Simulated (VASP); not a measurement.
# GaSiCN (an interface model) in VASP: a series of runs

The runs below take GaSiCN (an interface model) through electrostatic potential, relaxation of cell and atoms, with PBE.

All numbers are computed with VASP 6.6.1; they aren't measurements. Logs are shortened: lines on timing, memory, paths and dates and some standing lists are left out, and cuts for length are marked.

## 1. The crystal as given

The cell holds a interface, 16 atoms: a = 3.140 Å, b = 5.088 Å, c = 10.883 Å, α = 90.00°, β = 90.00°, γ = 90.00°.

## 2. Electrostatic potential, PBE

INCAR reads:

```
  ALGO = Normal
  EDIFF = 1E-6
  ENCUT = 520
  GGA = PE
  ISIF = 2
  ISMEAR = 0
  KPAR = 8
  LASPH = T
  LCHARG = T
  LREAL = F
  LVHAR = T
  LWAVE = F
  NELM = 60
  PREC = Accurate
  SIGMA = 0.05
```

KPOINTS reads:

```
k-points
0
Gamma
  7 4 2
```

POSCAR reads:

```
GaSiCN
1.0
    3.1404565028      0.0000000000      0.0000000000
    0.0000000000      5.0875395346      0.0000000000
    0.0000000000      0.0000000000     10.8830864677
Ga N Si C
4 4 4 4
Direct
    0.0000000000      0.0000000000      0.1729544277
    0.5000000000      0.0000000000      0.4323860692
    0.5000000000      0.5000000000      0.0864772138
    0.0000000000      0.5000000000      0.3459088554
    0.0000000000      0.6220000000      0.1729544277
    0.5000000000      0.6220000000      0.4323860692
    0.5000000000      0.1220000000      0.0864772138
    0.0000000000      0.1220000000      0.3459088554
    0.0000000000      0.0000000000      0.6792421887
    0.5000000000      0.0000000000      0.9198105472
    0.5000000000      0.5000000000      0.5990527359
    0.0000000000      0.5000000000      0.8396210944
    0.0000000000      0.6220000000      0.6792421887
    0.5000000000      0.6220000000      0.9198105472
    0.5000000000      0.1220000000      0.5990527359
    0.0000000000      0.1220000000      0.8396210944
```

Potentials or basis: VASP PAW PBE potentials, release 64 (Ga_d, N, Si, C).

The run is started by

```
$ cat potpaw_PBE.64/Ga_d/POTCAR potpaw_PBE.64/N/POTCAR potpaw_PBE.64/Si/POTCAR potpaw_PBE.64/C/POTCAR > POTCAR
$ mpirun -np 8 vasp_std > vasp.out
```

OUTCAR:

```text
EDIFF = 1E-6
   ENCUT = 520
   GGA = PE
   ISIF = 2
   ISMEAR = 0
   LASPH = T
   LREAL = F
   NELM = 60
   PREC = Accurate

 ion  position               nearest neighbor table
   1  0.000  0.000  0.173-   5 1.92   7 1.93   7 1.93   8 1.98
   2  0.500  0.000  0.432-  15 1.92   6 1.92   8 1.93   8 1.93
   3  0.500  0.500  0.086-  14 1.92   7 1.92   5 1.93   5 1.93
   4  0.000  0.500  0.346-   8 1.92   6 1.93   6 1.93   5 1.98
   5  0.000  0.622  0.173-   1 1.92   3 1.93   3 1.93   4 1.98
   6  0.500  0.622  0.432-  11 1.92   2 1.92   4 1.93   4 1.93
   7  0.500  0.122  0.086-  10 1.92   3 1.92   1 1.93   1 1.93
   8  0.000  0.122  0.346-   4 1.92   2 1.93   2 1.93   1 1.98
   9  0.000  0.000  0.679-  16 1.85  15 1.90  15 1.90  13 1.92  10 3.05  10 3.05  12 3.09  12 3.09
                            11 3.11  11 3.11  11 3.11  11 3.11
  10  0.500  0.000  0.920-  16 1.90  16 1.90   7 1.92  14 1.92   9 3.05   9 3.05  12 3.11  12 3.11
                            12 3.11  12 3.11
  11  0.500  0.500  0.599-  13 1.90  13 1.90   6 1.92  15 1.92  12 3.05  12 3.05   9 3.11   9 3.11
                             9 3.11   9 3.11
  12  0.000  0.500  0.840-  13 1.85  14 1.90  14 1.90  16 1.92  11 3.05  11 3.05   9 3.09   9 3.09
                            10 3.11  10 3.11  10 3.11  10 3.11
  13  0.000  0.622  0.679-  12 1.85  11 1.90  11 1.90   9 1.92
  14  0.500  0.622  0.920-  12 1.90  12 1.90   3 1.92  10 1.92
  15  0.500  0.122  0.599-   9 1.90   9 1.90   2 1.92  11 1.92
  16  0.000  0.122  0.840-   9 1.85  10 1.90  10 1.90  12 1.92

  LATTYP: Found a simple orthorhombic cell.
 ALAT       =     3.1404565028
 B/A-ratio  =     1.6200000000
 C/A-ratio  =     3.4654472870

  Lattice vectors:

 A1 = (   3.1404565028,   0.0000000000,   0.0000000000)
 A2 = (   0.0000000000,   5.0875395346,   0.0000000000)
 A3 = (   0.0000000000,   0.0000000000,  10.8830864677)

Analysis of symmetry for initial positions (statically):
=====================================================================
 Subroutine PRICEL returns:
 Original cell was already a primitive cell.

 Routine SETGRP: Setting up the symmetry group for a
 simple orthorhombic supercell.

 Subroutine GETGRP returns: Found  4 space group operations
 (whereof  2 operations were pure point group operations)
 out of a pool of  8 trial point group operations.

The static configuration has the point symmetry C_1h.
 The point group associated with its full space group is C_2v.

Analysis of symmetry for dynamics (positions and initial velocities):
=====================================================================
 Subroutine PRICEL returns:
 Original cell was already a primitive cell.

 Routine SETGRP: Setting up the symmetry group for a
 simple orthorhombic supercell.

 Subroutine GETGRP returns: Found  4 space group operations
 (whereof  2 operations were pure point group operations)
 out of a pool of  8 trial point group operations.

The dynamic configuration has the point symmetry C_1h.
 The point group associated with its full space group is C_2v.

 Subroutine INISYM returns: Found  4 space group operations
 (whereof  2 operations are pure point group operations),
 and found     1 'primitive' translations

----------------------------------------------------------------------------------------

                                     Primitive cell

  volume of cell :     173.8812

  direct lattice vectors                    reciprocal lattice vectors
     3.140456503  0.000000000  0.000000000     0.318425044  0.000000000  0.000000000
     0.000000000  5.087539535  0.000000000     0.000000000  0.196558669  0.000000000
     0.000000000  0.000000000 10.883086468     0.000000000  0.000000000  0.091885698

  length of vectors
     3.140456503  5.087539535 10.883086468     0.318425044  0.196558669  0.091885698

  position of ions in fractional coordinates (direct lattice)
     0.000000000  0.000000000  0.172954428
     0.500000000  0.000000000  0.432386069
     0.500000000  0.500000000  0.086477214
     0.000000000  0.500000000  0.345908855
     0.000000000  0.622000000  0.172954428
     0.500000000  0.622000000  0.432386069
[... 8 lines left out ...]
     0.500000000  0.122000000  0.599052736
     0.000000000  0.122000000  0.839621094

  ion indices of the primitive-cell ions
   primitive index   ion index
                 1           1
                 2           2
                 3           3
                 4           4
                 5           5
                 6           6
[... 8 lines left out ...]
                15          15
                16          16

----------------------------------------------------------------------------------------

 KPOINTS: k-points

Automatic generation of k-mesh.
 Grid dimensions read from file:
 generate k-points for:    7    4    2

 Generating k-lattice:

  Cartesian coordinates                     Fractional coordinates (reciprocal lattice)
[... 43 lines left out ...]
   NELM   =     60;   NELMIN=  2; NELMDL= -5     # of ELM steps
   EDIFF  = 0.1E-05   stopping-criterion for ELM
   LREAL  =      F    real-space projection
   EDIFFG = 0.1E-04   stopping-criterion for IOM
   NSW    =      0    number of steps for IOM
   IBRION =     -1    ionic relax: 0-MD 1-quasi-New 2-CG
   NFREE  =      0    steps in history (QN), initial steepest desc. (CG)
   ISIF   =      2    stress and relaxation
   ISYM   =      2    0-nonsym 1-usesym 2-fastsym
   POTIM  = 0.5000    time-step for ionic-motion
   TEBEG  =    0.0;   TEEND  =   0.0 temperature during run
   PSTRESS=    0.0 pullay stress
   NELECT =     104.0000    total number of electrons
   NUPDOWN=      -1.0000    fix difference up-down
   EMIN   =  10.00;   EMAX   =-10.00  energy-range for DOS
   EFERMI =   0.00;   METHOD = LEGACY
   ISMEAR =     0;   SIGMA  =   0.05  broadening in eV -4-tet -1-fermi 0-gaus
   EFERMI_NEDOS =   21; number of points for ismear=-14 and -15
   IALGO  =     38    algorithm
   IMIX   =      4    mixing-type and parameters
     AMIX     =   0.40;   BMIX     =  1.00
     AMIX_MAG =   1.60;   BMIX_MAG =  1.00
  volume/ion in A,a.u.               =      10.87        73.34
  Fermi-wavevector in a.u.,A,eV,Ry     =   1.379331  2.606557 25.885806  1.902553
  Thomas-Fermi vector in A             =   2.504310
   LORBIT       =      0    0 simple, 1 ext, 2 COOP (PROOUT), +10 PAW based schemes
   GGA     = PE    functional components
   LHFCALC =     F    Hartree Fock is set to
   AEXX    =    0.0000 exact exchange contribution
   IVDW    =     0    specifies the selected vdW correction
   LEPSILON=     F    determine dielectric tensor
   LRPA    =     F    only Hartree local field effects (RPA)
 non-spin polarized calculation
 Gauss-broadening in eV      SIGMA  =   0.05
  energy-cutoff  :      520.00
  volume of cell :      173.88
 maximum number of plane-waves:      4724
 NGX is ok and might be reduce to    24
   NGX = 11   NGY = 19   NGZ = 41

 number of electron     103.9999986 magnetization

 Free energy of the ion-electron system (eV)
  ---------------------------------------------------
  ext. energy  EPLUGINS =         0.00000000
  ---------------------------------------------------
  free energy    TOTEN  =      -108.32710817 eV

  energy without entropy =     -108.32710817  energy(sigma->0) =     -108.32710817

 E-fermi :   7.0916     XC(G=0): -11.5343

 val. band max:        6.8529353876   @ k =   0.0000   0.0000   0.0000
 cond. band min:       9.8991690295   @ k =   0.0000   0.0000   0.0000
 fundamental gap:      3.0462336418
 Fermi energy:         7.0915842758

 k-point     1 :       0.0000    0.0000    0.0000
  band No.  band energies     occupation
      1      -9.5213      2.00000
      2      -9.1226      2.00000
      3      -8.5313      2.00000
      4      -8.5136      2.00000
      5      -7.7738      2.00000
      6      -6.9149      2.00000
[... 54 lines left out ...]
     61      13.4546      0.00000
     62      13.5169      0.00000

 k-point     2 :       0.1429    0.0000    0.0000
  band No.  band energies     occupation
      1      -9.3722      2.00000
      2      -9.0329      2.00000
      3      -8.5148      2.00000
      4      -8.4794      2.00000
      5      -7.5797      2.00000
      6      -6.9185      2.00000
[... 1429 lines left out ...]
      6      -6.8575      2.00000
[... 54 lines left out ...]
     61      13.0393      0.00000
     62      13.1185      0.00000

------------------------ aborting loop because EDIFF is reached ----------------------------------------

  FORCE on cell =-STRESS in cart. coord.  units (eV):
  Direction    XX          YY          ZZ          XY          YZ          ZX
  --------------------------------------------------------------------------------------
  -------------------------------------------------------------------------------------
  Total        3.0766769      6.9884488      3.5826729      0.0000000      0.0000000      0.0000000
  in kB       28.3491352     64.3930080     33.0114861      0.0000000      0.0000000      0.0000000
  external PRESSURE =      41.9178764 kB  Pullay stress =       0.0000000 kB

 VOLUME and BASIS-vectors are now :
 -----------------------------------------------------------------------------
  energy-cutoff  :      520.00
  volume of cell :      173.88
      direct lattice vectors                 reciprocal lattice vectors
     3.140456503  0.000000000  0.000000000     0.318425044  0.000000000  0.000000000
     0.000000000  5.087539535  0.000000000     0.000000000  0.196558669  0.000000000
     0.000000000  0.000000000 10.883086468     0.000000000  0.000000000  0.091885698

 POSITION                                       TOTAL-FORCE (eV/Angst)
 -----------------------------------------------------------------------------------
      0.00000      0.00000      1.88228         0.000000     -0.052427      0.670246
      1.57023      0.00000      4.70569         0.000000      0.298849     -0.535035
      1.57023      2.54377      0.94114         0.000000      0.298849      0.535035
      0.00000      2.54377      3.76456         0.000000     -0.052427     -0.670246
      0.00000      3.16445      1.88228         0.000000     -0.313727      1.131900
      1.57023      3.16445      4.70569         0.000000     -0.979349      1.735685
[... 8 lines left out ...]
      1.57023      0.62068      6.51954         0.000000      0.955044      1.412184
      0.00000      0.62068      9.13767         0.000000      0.459862      1.268564
 -----------------------------------------------------------------------------------
    total drift:                                0.000000     -0.000344      0.000026

  FREE ENERGIE OF THE ION-ELECTRON SYSTEM (eV)
  ---------------------------------------------------
  free  energy   TOTEN  =      -108.3271081675 eV

  energy  without entropy=     -108.3271081675  energy(sigma->0) =     -108.32710817
```

Run time: 3 min. Hardware: 8 MPI ranks of AMD EPYC 7R43 (Zen 3), shared host; peak memory 0.41 GiB.

What came out:

| Item | Value |
| --- | --- |
| Free energy | -108.3271 eV |
| Pressure | 4.2 GPa |
| Largest force | 1.993 eV/Å |
| Band gap on the k mesh | 3.05 eV, direct |

Forces in eV/Å, atoms in the order of the input:
```
Ga   0.000 -0.052  0.670
Ga   0.000  0.299 -0.535
Ga   0.000  0.299  0.535
Ga   0.000 -0.052 -0.670
N    0.000 -0.314  1.132
N    0.000 -0.979  1.736
N    0.000 -0.979 -1.736
N    0.000 -0.314 -1.132
Si   0.000 -0.023 -0.820
Si   0.000 -0.345  0.988
Si   0.000 -0.345 -0.988
Si   0.000 -0.023  0.820
C    0.000  0.460 -1.269
C    0.000  0.955 -1.412
C    0.000  0.955  1.412
C    0.000  0.460  1.269
```

Expect the measured gap to be larger: semilocal functionals such as PBE lack the derivative discontinuity.

## 3. Relaxation of cell and atoms, PBE

INCAR reads:

```
SYSTEM = GaSiCN
ALGO = Normal
EDIFF = 1E-7
EDIFFG = -0.02
ENCUT = 600
GGA = PE
IBRION = 2
ISIF = 3
ISMEAR = 0
KPAR = 8
LASPH = .TRUE.
LATTICE_CONSTRAINTS = .FALSE. .FALSE. .TRUE.
LCHARG = .FALSE.
LREAL = .FALSE.
LWAVE = .FALSE.
NELM = 100
NSW = 40
PREC = Accurate
SIGMA = 0.05
```

KPOINTS reads:

```
k-points
0
G
  7 4 2
  0 0 0
```

POSCAR is that of step 2.

Potentials or basis: VASP PAW PBE potentials, release 64 (Ga_d, N, Si, C).

The run is started by

```
$ cat potpaw_PBE.64/Ga_d/POTCAR potpaw_PBE.64/N/POTCAR potpaw_PBE.64/Si/POTCAR potpaw_PBE.64/C/POTCAR > POTCAR
$ mpirun -np 8 vasp_std > vasp.out
```

It took 36 min on 8 MPI ranks of AMD EPYC 7R43 (Zen 3), shared host; peak memory 0.51 GiB.

Results (log left out):

| Property | Result |
| --- | --- |
| Free energy | -108.9251 eV |
| Relaxed volume | 10.95 Å³/atom |
| Relaxed cell | a = 3.140 Å, b = 5.088 Å, c = 10.961 Å, α = 90.00°, β = 90.00°, γ = 90.00° |
| Space group after relaxing (to 0.05 Å) | Pmc2_1 (No. 26) |
| Energy gained by relaxing | 36.7 meV/atom |
| Ionic steps | 18 |
| Pressure after relaxing | 2.0 GPa |
| Largest force after relaxing | 0.019 eV/Å |
| Band gap on the k mesh | 2.75 eV, direct |

Forces on the atoms (eV/Å):
```
Ga   0.000  0.005  0.001
Ga   0.000 -0.001  0.015
Ga   0.000 -0.001 -0.015
Ga   0.000  0.005 -0.001
N    0.000 -0.007  0.009
N    0.000  0.006 -0.018
N    0.000  0.006  0.018
N    0.000 -0.007 -0.009
Si   0.000 -0.002  0.001
Si   0.000  0.002 -0.004
Si   0.000  0.002  0.004
Si   0.000 -0.002 -0.001
C    0.000 -0.001 -0.002
C    0.000 -0.001 -0.007
C    0.000 -0.001  0.007
C    0.000 -0.001  0.002
```

Stress tensor (GPa, compression positive):
```
0.72 0.00 0.00
0.00 5.28 0.00
0.00 0.00 0.01
```

Step by step:
```csv
step,energy change (eV),largest force (eV/Å),pressure (GPa),volume (Å³)
1,0.0000,1.9933,4.03,173.88
2,-0.3532,1.1977,1.81,175.67
3,-0.4347,0.6870,2.13,175.12
4,-0.5187,0.4865,2.34,174.88
5,-0.5200,0.4640,2.30,174.91
6,-0.5497,0.2124,1.78,175.34
7,-0.5521,0.2510,1.59,175.51
8,-0.5675,0.1477,1.83,175.29
9,-0.5699,0.2479,1.98,175.17
10,-0.5777,0.2464,2.03,175.08
11,-0.5777,0.2471,2.03,175.08
12,-0.5843,0.0771,2.04,175.10
13,-0.5844,0.0904,2.04,175.10
14,-0.5859,0.0433,1.87,175.25
15,-0.5860,0.0487,1.82,175.28
16,-0.5865,0.0311,1.99,175.13
17,-0.5865,0.0235,1.96,175.15
18,-0.5866,0.0187,2.00,175.12
```

Final structure:
```
Ga N Si C
1.0
     3.14046    0.00000    0.00000
     0.00000    5.08754    0.00000
     0.00000    0.00000   10.96091
Ga N Si C
4 4 4 4
Direct
  0.00000 0.98743 0.17174
  0.50000 0.99692 0.43363
  0.50000 0.49692 0.08524
  0.00000 0.48743 0.34713
  0.00000 0.60596 0.17949
  0.50000 0.60664 0.43964
  0.50000 0.10664 0.07922
  0.00000 0.10596 0.33937
  0.00000 0.01184 0.68047
  0.50000 0.00587 0.92163
  0.50000 0.50587 0.59723
  0.00000 0.51184 0.83839
  0.00000 0.63595 0.67351
  0.50000 0.63739 0.91476
  0.50000 0.13739 0.60410
  0.00000 0.13595 0.84535
```

Levels at points of the mesh, in eV from the valence-band top:
```tsv
k point	band 49	band 50	band 51	band 52	band 53	band 54	band 55	band 56
(0.00, 0.00, 0.00)	-0.67	-0.38	0.00	0.00	2.75	3.23	4.04	4.50
(0.00, 0.50, 0.00)	-0.77	-0.77	-0.72	-0.72	3.45	3.45	4.03	4.03
(0.00, 0.00, 0.50)	-0.59	-0.53	-0.04	-0.03	3.14	3.23	4.43	4.53
(0.00, 0.50, 0.50)	-1.16	-1.16	-0.93	-0.93	3.48	3.48	4.10	4.10
```

A hybrid or GW would open this gap; PBE tends to underestimate it.

## 4. Electrostatic potential, PBE

This run uses another cell than the first one, of 10.95 Å³/atom, 1.007 times its volume.

INCAR reads:

```
SYSTEM = GaSiCN
PREC = Accurate
ENCUT = 520
EDIFF = 1E-7
ISMEAR = 0
SIGMA = 0.05
LREAL = .False.
LASPH = .True.
NELM = 100
ALGO = Normal
ISIF = 2
LWAVE = .False.
LCHARG = .True.
GGA = PE
LVHAR = .True.
KPAR = 8
```

KPOINTS reads:

```
Automatic mesh
0
Gamma
  7 4 2
  0 0 0
```

POSCAR reads:

```
GaSiCN                                  
1.0
    3.1404565028      0.0000000000      0.0000000000
    0.0000000000      5.0875395346      0.0000000000
    0.0000000000      0.0000000000     10.9609074978
  Ga              N               Si              C             
     4     4     4     4
Direct
     0.0000000000000000    0.9874338726920053    0.1717374491542007
     0.5000000000000000    0.9969189618728018    0.4336281916804843
     0.5000000000000000    0.4969189618728018    0.0852350913195173
     0.0000000000000000    0.4874338726920053    0.3471258339457958
     0.0000000000000000    0.6059642351204334    0.1794913152367284
     0.5000000000000000    0.6066362685690971    0.4396418664622538
     0.5000000000000000    0.1066362685690972    0.0792214165377480
     0.0000000000000000    0.1059642351204335    0.3393719678632681
     0.0000000000000000    0.0118386087961680    0.6804713563179569
     0.5000000000000000    0.0058693172347324    0.9216331628307194
     0.5000000000000000    0.5058693172347324    0.5972301202692841
     0.0000000000000000    0.5118386087961682    0.8383919267820467
     0.0000000000000000    0.6359464630277281    0.6735150450252181
     0.5000000000000000    0.6373922726870334    0.9147616312358275
     0.5000000000000000    0.1373922726870334    0.6041016518641760
     0.0000000000000000    0.1359464630277280    0.8453482380747854
```

The run is started by

```
$ cat potpaw_PBE.64/Ga_d/POTCAR potpaw_PBE.64/N/POTCAR potpaw_PBE.64/Si/POTCAR potpaw_PBE.64/C/POTCAR > POTCAR
$ mpirun -np 8 vasp_std > vasp.out
```

Wall time 2.7 min (8 MPI ranks of AMD EPYC 7R43 (Zen 3), shared host); peak memory 0.39 GiB.

Results (log left out):

* Free energy: -108.9155 eV
* Pressure: 2.1 GPa
* Largest force: 0.018 eV/Å
* Band gap on the k mesh: 2.75 eV, direct

Forces in eV/Å, atoms in the order of the input:
```
Ga   0.000  0.005  0.000
Ga   0.000 -0.002  0.014
Ga   0.000 -0.002 -0.014
Ga   0.000  0.005  0.000
N    0.000 -0.007  0.009
N    0.000  0.006 -0.018
N    0.000  0.006  0.018
N    0.000 -0.007 -0.009
Si   0.000 -0.002  0.001
Si   0.000  0.002 -0.002
Si   0.000  0.002  0.002
Si   0.000 -0.002 -0.001
C    0.000 -0.001 -0.002
C    0.000 -0.001 -0.007
C    0.000 -0.001  0.007
C    0.000 -0.001  0.002
```

Stress tensor (GPa, compression positive):
```
0.85 0.00 0.00
0.00 5.42 0.00
0.00 0.00 0.14
```

Levels at points of the mesh, in eV from the valence-band top:
| k point | band 50 | band 51 | band 52 | band 53 | band 54 | band 55 |
| --- | --- | --- | --- | --- | --- | --- |
| (0.00, 0.00, 0.00) | -0.38 | 0.00 | 0.00 | 2.75 | 3.23 | 4.04 |
| (0.00, 0.50, 0.00) | -0.77 | -0.72 | -0.72 | 3.45 | 3.45 | 4.03 |
| (0.00, 0.00, 0.50) | -0.53 | -0.04 | -0.03 | 3.14 | 3.23 | 4.43 |
| (0.00, 0.50, 0.50) | -1.16 | -0.93 | -0.93 | 3.48 | 3.48 | 4.10 |

PBE gaps usually lie below the measured ones, often by a third to a half.

## 5. Summary

```tsv
task	cell	cutoff (eV)	gap on the mesh (eV)	pressure (GPa)	largest force (eV/Å)
electrostatic potential	Pmc2_1, 10.87 Å³/atom	520	3.05	4.2	1.99
relaxation of cell and atoms	relaxed	600	2.75	2.0	0.02
electrostatic potential	Pmc2_1, 10.95 Å³/atom	520	2.75	2.1	0.02
```

Alike in all rows: level PBE; potentials or basis VASP PAW PBE potentials, release 64 (Ga_d, N, Si, C); no spin polarisation; k mesh 7 × 4 × 2; smearing gaussian 0.05 eV.

Total energies depend on the potentials used, so only differences within one code and one set of settings carry meaning.
